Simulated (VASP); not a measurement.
Level of theory: PBE GGA, VASP's PBE PAW potentials (set 64) (plane waves; VASP).

VASP ran on this input.

### INCAR
```
SYSTEM = CuGa32As32
PREC = Normal
ENCUT = 400
EDIFF = 1E-5
NELM = 100
ALGO = Fast
LREAL = Auto
LASPH = .TRUE.
ISMEAR = 0
SIGMA = 0.05
GGA = PE
LMAXMIX = 4
LWAVE = .FALSE.
LCHARG = .FALSE.
NELMIN = 4
ISYM = 0
NELECT = 270.0
IBRION = 2
ISIF = 2
NSW = 60
EDIFFG = -0.03
```

KPOINTS:
```
Automatic mesh
0
Gamma
1 1 1
0 0 0
```

POSCAR:
```
CuGa32As32
1.0
 11.5222104212   0.0000000000   0.0000000000
  0.0000000000  11.5222104212   0.0000000000
  0.0000000000   0.0000000000  11.5222104212
Ga As Cu
32 32 1
Cart
  5.7611052106   0.0000000000   0.0000000000
  8.6416578159   2.8805526053   0.0000000000
  8.6416578159   0.0000000000   2.8805526053
  0.0000000000   0.0000000000   0.0000000000
  2.8805526053   2.8805526053   0.0000000000
  5.7611052106   5.7611052106   0.0000000000
  8.6416578159   8.6416578159   0.0000000000
  2.8805526053   0.0000000000   2.8805526053
  5.7363324582   2.8366414614   2.9241065607
  8.6416578159   5.7611052106   2.8805526053
  5.7611052106   0.0000000000   5.7611052106
  8.6416578159   2.8805526053   5.7611052106
  8.6416578159   0.0000000000   8.6416578159
  0.0000000000   5.7611052106   0.0000000000
  2.8805526053   8.6416578159   0.0000000000
  0.0000000000   2.8805526053   2.8805526053
  2.8488665266   5.7839767983   2.8925357041
  5.7611052106   8.6416578159   2.8805526053
  0.0000000000   0.0000000000   5.7611052106
  2.9210416527   2.8724179247   5.7664169496
  5.7556897717   5.7330140616   5.8004305148
  8.6416578159   8.6416578159   5.7611052106
  2.8805526053   0.0000000000   8.6416578159
  5.7611052106   2.8805526053   8.6416578159
  8.6416578159   5.7611052106   8.6416578159
  0.0000000000   8.6416578159   2.8805526053
  0.0000000000   5.7611052106   5.7611052106
  2.8805526053   8.6416578159   5.7611052106
  0.0000000000   2.8805526053   8.6416578159
  2.8805526053   5.7611052106   8.6416578159
  5.7611052106   8.6416578159   8.6416578159
  0.0000000000   8.6416578159   8.6416578159
  7.2013815133   1.4402763027   1.4402763027
 10.0819341186   4.3208289080   1.4402763027
 10.0819341186   1.4402763027   4.3208289080
  1.4402763027   1.4402763027   1.4402763027
  4.3093758308   4.3040525696   1.4416244013
  7.2013815133   7.2013815133   1.4402763027
 10.0819341186  10.0819341186   1.4402763027
  4.2775860522   1.3925513071   4.2853865887
  7.2061401862   4.3684732480   4.3613409998
 10.0819341186   7.2013815133   4.3208289080
  7.2013815133   1.4402763027   7.2013815133
 10.0819341186   4.3208289080   7.2013815133
 10.0819341186   1.4402763027  10.0819341186
  1.4402763027   7.2013815133   1.4402763027
  4.3208289080  10.0819341186   1.4402763027
  1.4522709237   4.2969087991   4.3386537675
  4.3316136969   7.2208425267   4.3249423371
  7.2013815133  10.0819341186   4.3208289080
  1.4402763027   1.4402763027   7.2013815133
  4.3332037619   4.3685884701   7.2182615515
  7.2013815133   7.2013815133   7.2013815133
 10.0819341186  10.0819341186   7.2013815133
  4.3208289080   1.4402763027  10.0819341186
  7.2013815133   4.3208289080  10.0819341186
 10.0819341186   7.2013815133  10.0819341186
  1.4402763027  10.0819341186   4.3208289080
  1.4402763027   7.2013815133   7.2013815133
  4.3208289080  10.0819341186   7.2013815133
  1.4402763027   4.3208289080  10.0819341186
  4.3208289080   7.2013815133  10.0819341186
  7.2013815133  10.0819341186  10.0819341186
  1.4402763027  10.0819341186  10.0819341186
  4.3333189840   4.3490928901   4.3252880034
```

POTCAR, in this order: Ga As Cu (PBE.64 set). Program: vasp_gam.

What VASP printed:

### OUTCAR
```
 ion  position               nearest neighbor table
   1  0.500  0.000  0.000-  33 2.49  47 2.49  55 2.49  63 2.49
   2  0.750  0.250  0.000-  33 2.49  34 2.49  45 2.49  56 2.49
   3  0.750  0.000  0.250-  33 2.49  35 2.49  39 2.49  50 2.49
   4  0.000  0.000  0.000-  36 2.49  39 2.49  45 2.49  64 2.49
   5  0.250  0.250  0.000-  37 2.48  36 2.49  55 2.49  61 2.49
   6  0.500  0.500  0.000-  38 2.49  56 2.49  62 2.49  37 2.51
   7  0.750  0.750  0.000-  38 2.49  39 2.49  57 2.49  63 2.49
   8  0.250  0.000  0.250-  40 2.42  36 2.49  47 2.49  58 2.49
   9  0.498  0.246  0.254-  40 2.46  65 2.49  33 2.51  37 2.53  41 2.56
  10  0.750  0.500  0.250-  41 2.49  38 2.49  34 2.49  42 2.49
  11  0.500  0.000  0.500-  43 2.49  50 2.49  60 2.49  40 2.51
  12  0.750  0.250  0.500-  35 2.49  43 2.49  44 2.49  41 2.50
  13  0.750  0.000  0.750-  43 2.49  45 2.49  54 2.49  63 2.49
  14  0.000  0.500  0.000-  34 2.49  46 2.49  57 2.49  61 2.49
  15  0.250  0.750  0.000-  46 2.49  47 2.49  62 2.49  64 2.49
  16  0.000  0.250  0.250-  34 2.49  35 2.49  36 2.49  48 2.50
  17  0.247  0.502  0.251-  46 2.47  48 2.50  49 2.51  65 2.51  37 2.54
  18  0.500  0.750  0.250-  49 2.48  47 2.49  38 2.49  50 2.49
  19  0.000  0.000  0.500-  35 2.49  51 2.49  54 2.49  58 2.49
  20  0.254  0.249  0.500-  40 2.49  48 2.49  65 2.50  51 2.51  52 2.52
  21  0.500  0.498  0.503-  52 2.43  41 2.46  65 2.47  53 2.49  49 2.53
  22  0.750  0.750  0.500-  42 2.49  50 2.49  53 2.49  54 2.49
  23  0.250  0.000  0.750-  51 2.49  55 2.49  60 2.49  64 2.49
  24  0.500  0.250  0.750-  43 2.49  55 2.49  56 2.49  52 2.51
...
```

### OSZICAR
```
...
DAV:   2     0.112967337336E-01   -0.17346E+04   -0.16016E+04   408   0.223E+02
DAV:   3    -0.246721378626E+03   -0.24673E+03   -0.23701E+03   424   0.911E+01
DAV:   4    -0.259471546858E+03   -0.12750E+02   -0.12464E+02   400   0.268E+01
DAV:   5    -0.260062840382E+03   -0.59129E+00   -0.58417E+00   432   0.480E+00    0.231E+01
RMM:   6    -0.254864738503E+03    0.51981E+01   -0.36863E+01   367   0.173E+01    0.145E+01
RMM:   7    -0.252507125917E+03    0.23576E+01   -0.22075E+01   411   0.138E+01    0.890E+00
RMM:   8    -0.252547027544E+03   -0.39902E-01   -0.55559E+00   404   0.455E+00    0.225E+00
RMM:   9    -0.252440348930E+03    0.10668E+00   -0.11547E+00   351   0.214E+00    0.711E-01
RMM:  10    -0.252434764341E+03    0.55846E-02   -0.18413E-01   424   0.127E+00    0.432E-01
RMM:  11    -0.252432559204E+03    0.22051E-02   -0.69798E-02   391   0.396E-01    0.213E-01
RMM:  12    -0.252435524807E+03   -0.29656E-02   -0.11621E-02   385   0.226E-01    0.376E-02
RMM:  13    -0.252435858163E+03   -0.33336E-03   -0.33151E-03   430   0.116E-01    0.269E-02
RMM:  14    -0.252435911590E+03   -0.53428E-04   -0.68315E-04   366   0.420E-02    0.150E-02
RMM:  15    -0.252435922062E+03   -0.10472E-04   -0.13244E-04   298   0.233E-02    0.621E-03
RMM:  16    -0.252435926344E+03   -0.42819E-05   -0.43990E-05   237   0.171E-02
   1 F= -.25243593E+03 E0= -.25241828E+03  d E =-.252436E+03
       N       E                     dE             d eps       ncg     rms          rms(c)
DAV:   1    -0.252548274569E+03   -0.11235E+00   -0.30577E+00   384   0.331E+00    0.662E-01
RMM:   2    -0.252565977616E+03   -0.17703E-01   -0.22614E-01   391   0.107E+00    0.236E-01
RMM:   3    -0.252569646631E+03   -0.36690E-02   -0.47021E-02   437   0.570E-01    0.193E-01
RMM:   4    -0.252569817916E+03   -0.17129E-03   -0.87992E-03   420   0.228E-01    0.120E-01
RMM:   5    -0.252569738553E+03    0.79364E-04   -0.27871E-03   365   0.884E-02    0.386E-02
RMM:   6    -0.252569786093E+03   -0.47540E-04   -0.51906E-04   421   0.457E-02    0.202E-02
RMM:   7    -0.252569778811E+03    0.72822E-05   -0.10952E-04   317   0.235E-02    0.812E-03
RMM:   8    -0.252569780458E+03   -0.16476E-05   -0.18647E-05   216   0.116E-02
   2 F= -.25256978E+03 E0= -.25255467E+03  d E =-.133854E+00
       N       E                     dE             d eps       ncg     rms          rms(c)
DAV:   1    -0.252582876501E+03   -0.13098E-01   -0.92807E-01   368   0.181E+00    0.361E-01
RMM:   2    -0.252588051510E+03   -0.51750E-02   -0.66903E-02   396   0.585E-01    0.125E-01
RMM:   3    -0.252588988981E+03   -0.93747E-03   -0.12411E-02   434   0.288E-01    0.965E-02
RMM:   4    -0.252589015796E+03   -0.26815E-04   -0.21707E-03   403   0.121E-01    0.576E-02
RMM:   5    -0.252588998350E+03    0.17446E-04   -0.77697E-04   365   0.487E-02    0.170E-02
RMM:   6    -0.252589009483E+03   -0.11133E-04   -0.12693E-04   324   0.249E-02    0.104E-02
RMM:   7    -0.252589008478E+03    0.10054E-05   -0.26004E-05   225   0.163E-02
   3 F= -.25258901E+03 E0= -.25257518E+03  d E =-.153082E+00
       N       E                     dE             d eps       ncg     rms          rms(c)
DAV:   1    -0.252609267979E+03   -0.20258E-01   -0.69971E-01   352   0.151E+00    0.289E-01
RMM:   2    -0.252612858037E+03   -0.35901E-02   -0.44752E-02   388   0.488E-01    0.107E-01
RMM:   3    -0.252613834980E+03   -0.97694E-03   -0.11900E-02   442   0.274E-01    0.821E-02
RMM:   4    -0.252613836018E+03   -0.10378E-05   -0.14579E-03   391   0.999E-02    0.506E-02
RMM:   5    -0.252613793263E+03    0.42755E-04   -0.61816E-04   349   0.439E-02    0.132E-02
RMM:   6    -0.252613802773E+03   -0.95098E-05   -0.10076E-04   308   0.235E-02    0.103E-02
RMM:   7    -0.252613798302E+03    0.44701E-05   -0.32275E-05   230   0.167E-02
   4 F= -.25261380E+03 E0= -.25260092E+03  d E =-.247898E-01
       N       E                     dE             d eps       ncg     rms          rms(c)
DAV:   1    -0.252615484592E+03   -0.16818E-02   -0.15900E+00   336   0.228E+00    0.436E-01
RMM:   2    -0.252623631435E+03   -0.81468E-02   -0.10172E-01   388   0.739E-01    0.163E-01
RMM:   3    -0.252625911044E+03   -0.22796E-02   -0.27895E-02   434   0.416E-01    0.126E-01
RMM:   4    -0.252625925437E+03   -0.14393E-04   -0.35146E-03   418   0.151E-01    0.780E-02
RMM:   5    -0.252625824103E+03    0.10133E-03   -0.14180E-03   349   0.591E-02    0.205E-02
RMM:   6    -0.252625846268E+03   -0.22165E-04   -0.22793E-04   377   0.319E-02    0.162E-02
RMM:   7    -0.252625834828E+03    0.11440E-04   -0.80874E-05   282   0.233E-02    0.817E-03
RMM:   8    -0.252625835177E+03   -0.34863E-06   -0.13317E-05   206   0.128E-02
   5 F= -.25262584E+03 E0= -.25261441E+03  d E =-.368267E-01
       N       E                     dE             d eps       ncg     rms          rms(c)
DAV:   1    -0.252635904381E+03   -0.10070E-01   -0.45097E-01   336   0.127E+00    0.239E-01
RMM:   2    -0.252637889332E+03   -0.19850E-02   -0.27423E-02   387   0.406E-01    0.946E-02
RMM:   3    -0.252638390473E+03   -0.50114E-03   -0.69569E-03   441   0.229E-01    0.752E-02
RMM:   4    -0.252638410679E+03   -0.20206E-04   -0.13394E-03   388   0.831E-02    0.429E-02
RMM:   5    -0.252638389094E+03    0.21585E-04   -0.35302E-04   346   0.363E-02    0.113E-02
RMM:   6    -0.252638396188E+03   -0.70942E-05   -0.75426E-05   282   0.234E-02
   6 F= -.25263840E+03 E0= -.25262716E+03  d E =-.125610E-01
       N       E                     dE             d eps       ncg     rms          rms(c)
DAV:   1    -0.252639506525E+03   -0.11174E-02   -0.22091E-01   368   0.887E-01    0.170E-01
RMM:   2    -0.252640513745E+03   -0.10072E-02   -0.13909E-02   387   0.291E-01    0.679E-02
RMM:   3    -0.252640782431E+03   -0.26869E-03   -0.36869E-03   440   0.166E-01    0.544E-02
RMM:   4    -0.252640795506E+03   -0.13075E-04   -0.71737E-04   363   0.602E-02    0.313E-02
RMM:   5    -0.252640782661E+03    0.12845E-04   -0.17768E-04   343   0.276E-02    0.840E-03
RMM:   6    -0.252640786706E+03   -0.40450E-05   -0.40341E-05   238   0.169E-02
   7 F= -.25264079E+03 E0= -.25262965E+03  d E =-.149515E-01
       N       E                     dE             d eps       ncg     rms          rms(c)
DAV:   1    -0.252643397282E+03   -0.26146E-02   -0.19778E-01   336   0.843E-01    0.140E-01
RMM:   2    -0.252644278748E+03   -0.88147E-03   -0.10977E-02   407   0.236E-01    0.444E-02
RMM:   3    -0.252644486896E+03   -0.20815E-03   -0.22898E-03   433   0.959E-02    0.320E-02
RMM:   4    -0.252644495236E+03   -0.83402E-05   -0.23304E-04   334   0.424E-02    0.220E-02
RMM:   5    -0.252644490020E+03    0.52164E-05   -0.76963E-05   297   0.290E-02
   8 F= -.25264449E+03 E0= -.25263297E+03  d E =-.370331E-02
       N       E                     dE             d eps       ncg     rms          rms(c)
DAV:   1    -0.252644627898E+03   -0.13266E-03   -0.29281E-02   384   0.327E-01    0.564E-02
RMM:   2    -0.252644765060E+03   -0.13716E-03   -0.17428E-03   400   0.100E-01    0.209E-02
RMM:   3    -0.252644798623E+03   -0.33563E-04   -0.39783E-04   371   0.507E-02    0.160E-02
RMM:   4    -0.252644801762E+03   -0.31393E-05   -0.76217E-05   260   0.268E-02
   9 F= -.25264480E+03 E0= -.25263310E+03  d E =-.401506E-02
       N       E                     dE             d eps       ncg     rms          rms(c)
DAV:   1    -0.252645974303E+03   -0.11757E-02   -0.74442E-02   336   0.521E-01    0.887E-02
RMM:   2    -0.252646264097E+03   -0.28979E-03   -0.37773E-03   392   0.148E-01    0.332E-02
RMM:   3    -0.252646343828E+03   -0.79732E-04   -0.90684E-04   431   0.720E-02    0.243E-02
RMM:   4    -0.252646345008E+03   -0.11795E-05   -0.11039E-04   278   0.331E-02    0.162E-02
RMM:   5    -0.252646342736E+03    0.22716E-05   -0.46653E-05   243   0.186E-02
  10 F= -.25264634E+03 E0= -.25263479E+03  d E =-.154097E-02
```

**OUTCAR**
```
------------------------ aborting loop because EDIFF is reached ----------------------------------------
  FORCE on cell =-STRESS in cart. coord.  units (eV):
  Direction    XX          YY          ZZ          XY          YZ          ZX
  --------------------------------------------------------------------------------------
  Total       46.2816246     46.3139328     46.3001051      0.0413210      0.0231004      0.1338234
  in kB       48.4743251     48.5081640     48.4936811      0.0432786      0.0241949      0.1401636
  external PRESSURE =      48.4920567 kB  Pullay stress =       0.0000000 kB
  volume of cell :     1529.70
      direct lattice vectors                 reciprocal lattice vectors
    11.522210421  0.000000000  0.000000000     0.086788903  0.000000000  0.000000000
     0.000000000 11.522210421  0.000000000     0.000000000  0.086788903  0.000000000
     0.000000000  0.000000000 11.522210421     0.000000000  0.000000000  0.086788903
  FREE ENERGIE OF THE ION-ELECTRON SYSTEM (eV)
  ---------------------------------------------------
  free  energy   TOTEN  =      -252.6463427363 eV

  energy  without entropy=     -252.6232426691  energy(sigma->0) =     -252.63479270

 reached required accuracy - stopping structural energy minimisation
```
(Selected blocks of OUTCAR.)

File CONTCAR:
```
CuGa32As32
   1.00000000000000
    11.5222104212000005    0.0000000000000000    0.0000000000000000
     0.0000000000000000   11.5222104212000005    0.0000000000000000
     0.0000000000000000    0.0000000000000000   11.5222104212000005
  Ga              As              Cu
    32    32     1
Direct
     0.5001879724093722    0.9987011025907939    0.9987790877189621
     0.7515826622771312    0.2498128935161567    0.9988919795236777
     0.7514736860098369    0.9986083385155138    0.2499302257339547
     0.9993847013014212    0.9995676991011301    0.9994614865783240
     0.2495001775471380    0.2493904104188236    0.9999603574516159
     0.5002168316018885    0.4998817305691219    0.0004796438303220
     0.7502889178826719    0.7503605224625638    0.9995569702319147
     0.2491944229756748    0.9991778539775229    0.2495295334325160
     0.5037362794037900    0.2454985343033114    0.2468141404187451
     0.7499222779782883    0.5003229808177784    0.2496440681409907
     0.5004141936003063    0.9990570865069398    0.5005194255115394
     0.7502322655246553    0.2494941287044175    0.5007637052920588
     0.7501755591481862    0.9996008948196686    0.7502949288641099
     0.9982126404901689    0.4998968071223018    0.9988216714783723
     0.2500532725044181    0.7514346499960273    0.9984459101977313
     0.9997512429835763    0.2492954226069646    0.2497601699255921
     0.2450160610715590    0.5046494284995893    0.2455314504105085
     0.5007033682472477    0.7501346396736503    0.2494433186918382
     0.9985883650852263    0.9988909002220178    0.5003320337552327
     0.2468302330085222    0.2460679845505501    0.5038492632687265
     0.5047986198465420    0.5048177365299255    0.5052483878255845
     0.7519485385729262    0.7514464259741188    0.5001174747759362
     0.2497728306764118    0.9986604405315870    0.7517257934610446
     0.5006001683206379    0.2495339935933517    0.7506352661815640
     0.7515226548434641    0.4999586283708899    0.7519502232000804
     0.9980279350446076    0.7513605088325818    0.2501264976533196
     0.9997350353421214    0.5000928768237906    0.5008379053776993
     0.2493433025450703    0.7503316508969549    0.5007250034062957
     0.9986080404093524    0.2497120528826031    0.7516585388876467
     0.2492146985152034    0.5003940538338529    0.7506436814541435
     0.5000098363240403    0.7514479833842139    0.7521282394496839
     0.9994497778521969    0.7505300273469159    0.7503998315809948
     0.6277978821437288    0.1223063492963956    0.1224761810610705
     0.8749549196348613    0.3749239162526521    0.1244734628085181
     0.8749148486613549    0.1241603833364144    0.3751317651468666
     0.1245016038690458    0.1244100010283949    0.1246211839810722
     0.3747007908078966    0.3747899465970129    0.1262317417244035
     0.6253976097745966    0.6252816482589821    0.1245093996777427
     0.8748609258709151    0.8749803897024615    0.1249218356764626
     0.3748281177580747    0.1248544667521054    0.3751806184560050
     0.6241755206599798    0.3750883333237635    0.3754162807091805
     0.8749894508867352    0.6254402653468306    0.3751144034178610
     0.6252227510251215    0.1244427331181504    0.6253736010367331
     0.8749624901374813    0.3748505221528650    0.6262107982668519
     0.8748162732423524    0.1248132302820601    0.8749885205760762
     0.1215170638717559    0.6283402040864030    0.1217816438476454
     0.3750021332003431    0.8748857521868092    0.1242086562145687
     0.1256668193044948    0.3749192281407162    0.3750850470310508
     0.3751002722311952    0.6242541832707225    0.3752430448521031
     0.6261391902836448    0.8748009529983293    0.3749910428010043
     0.1225047606794330    0.1224679891043550    0.6278173461847236
     0.3751614908866045    0.3752137256510155    0.6248191475197525
     0.6285406683550601    0.6285546756498077    0.6286985819472792
     0.8750928591767861    0.8751828160251820    0.6252225660357503
     0.3750237661871004    0.1241493740569597    0.8752099916352050
     0.6259140147146588    0.3748734292958781    0.8754865175045532
     0.8750806476946698    0.6251586168923137    0.8751503301704312
     0.1237810454168088    0.8748531668225752    0.3750754194389596
     0.1244125114314475    0.6253946120016993    0.6255558051342754
     0.3749129475487124    0.8748415189162294    0.6263065253218361
     0.1239685902305253    0.3749451148969021    0.8753616265024007
     0.3750118497638441    0.6254866022181349    0.8753443604791330
     0.6251229276137800    0.8751444931385555    0.8752181339076435
     0.1248472395760693    0.8749564477762507    0.8750403682160820
     0.3755244480172774    0.3778825234474423    0.3747348390060488
```

The cell is charged, with a uniform compensating background, so its total energy and pressure depend on how the average potential is set: the 48 kB isn't a physical pressure of the defect cell. The supercell is sampled at Γ alone, which is coarse: total energies, pressure and levels can be off, energies of defects by several tenths of an eV.

The cell is a supercell with a defect, built from GaAs (zinc blende): Cu_i, charge -3. Interstitial copper is a donor in GaAs, so the added electrons go into conduction-band states of the host, some of them partly filled, and not into a level bound at the copper. This isn't a true -3 charge state of the defect. The run is not spin-polarised, so no state with unpaired spins was tried.
